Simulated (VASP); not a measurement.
A 71-atom supercell of GaN (wurtzite) holds Ga vacancy in charge state +2. Its total moment is held at 1 and at 3 μB. The energies are single points at geometries from PBE, not relaxed with the hybrid: forces of up to 0.35 eV/Å (1 μB) and 1.02 eV/Å (3 μB) remain. The starting moments were set equal on all atoms, so a 1 μB state with antiparallel moments on different N atoms may have been missed. Computed with HSE06 screened hybrid, VASP's PBE PAW potentials (set 64) (plane waves; VASP). Run with PREC = Normal, LREAL = Auto, ISYM = 0, NELECT = 283.0, EDIFF = 1E-5, 400 eV cut-off, 1×1×1 Γ-centred mesh, Gaussian smearing of 0.050 eV, potentials Ga N.

The cell is charged, with a uniform compensating background. The supercell is sampled at Γ alone, which is coarse: total energies, pressure and levels can be off, energies of defects by several tenths of an eV.

Problem. Which of these two computed spin states lies lower, and by how much?

Solution. The state with 3 μB lies lower, by 0.40 eV.

The cell is a supercell with a defect, built from GaN (wurtzite). The cell's shape comes from a PBE relaxation.
